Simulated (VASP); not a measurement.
Write the native input for VASP 6.6.1 that does the following.

* Task: relaxation of cell and atoms
* Functional: PBE
* Potentials or basis: VASP PAW PBE potentials, release 64 (Hf_pv, Te, Se)
* Cutoff: 520 eV
* k mesh: 3 × 3 × 2
* Occupations: gaussian, width 0.15 eV
* Spin: no spin polarisation
* Further INCAR settings: PREC = Normal; ALGO = Fast; EDIFF = 0.0001; IBRION = 2; EDIFFG = -0.08; NSW = 24; ISIF = 3

The structure of HfTeSe5 lies in POSCAR:

```
HfTeSe5
1.0
    4.8839707900      0.0000000000      0.0000000000
    0.0000000000      4.8839707900      0.0000000000
    0.0000000000      0.0000000000      7.8424043400
Hf Te Se
1 1 5
Direct
    0.0000000000      0.0000000000      0.0000000000
    0.0000000000      0.0000000000      0.5000000000
    0.5000000000      0.5000000000      0.0000000000
    0.5000000000      0.0000000000      0.6985684600
    0.0000000000      0.5000000000      0.3014315400
    0.5000000000      0.0000000000      0.3014315400
    0.0000000000      0.5000000000      0.6985684600
```

The cell was built by a generator and needn't be a form met in nature.

These files were run (other wordings do the same):

INCAR

```
SYSTEM = HfTeSe5
ALGO     = Fast           ! electronic algorithm
EDIFF    = 1E-4           ! SCF threshold, eV
EDIFFG   = -0.08          ! ionic threshold
ENCUT    = 520            ! plane-wave cutoff, eV
GGA      = PE             ! functional
IBRION   = 2              ! ionic algorithm
ISIF     = 3              ! what is computed and relaxed
ISMEAR   = 0              ! smearing method
LASPH    = .TRUE.         ! aspherical terms in the spheres
LCHARG   = .FALSE.        ! write CHGCAR
LREAL    = .FALSE.        ! projectors in reciprocal space
LWAVE    = .FALSE.        ! write WAVECAR
NELM     = 60             ! most SCF steps
NSW      = 24             ! ionic steps
PREC     = Normal         ! precision mode
SIGMA    = 0.15           ! smearing width, eV
```

KPOINTS

```
k-points
0
G
  3 3 2
  0 0 0
```

Potentials or basis: VASP PAW PBE potentials, release 64 (Hf_pv, Te, Se).

Command:

```sh
$ cat potpaw_PBE.64/Hf_pv/POTCAR potpaw_PBE.64/Te/POTCAR potpaw_PBE.64/Se/POTCAR > POTCAR
$ mpirun -np 1 vasp_std > vasp.out
```

It gave:

* Relaxed volume: 24.16 Å³/atom
* Relaxed cell: a = 3.932 Å, b = 3.932 Å, c = 10.942 Å, α = 90.00°, β = 90.00°, γ = 90.00°
* Space group after relaxing (to 0.05 Å): P4/mmm (No. 123)
* Energy gained by relaxing: 433.7 meV/atom
* Ionic steps: 19
* Pressure after relaxing: -0.2 GPa
* Largest force after relaxing: 0.068 eV/Å
* Band gap on the k mesh: none (metal or under the smearing width)

Caveat: the k mesh is coarse (spacing up to 0.43 Å⁻¹), so the values aren't converged; this functional lacks dispersion, which binds the layers, so the pressure and a relaxed spacing across them are unreliable; the relaxation stopped at a loose force limit of 0.08 eV/Å, so its end isn't a converged minimum.

Run time: 8.2 min on 1 thread of Intel(R) Xeon(R) Platinum 8259CL CPU @ 2.50GHz (Skylake/Cascade Lake), on a shared host, peak memory 0.22 GiB.
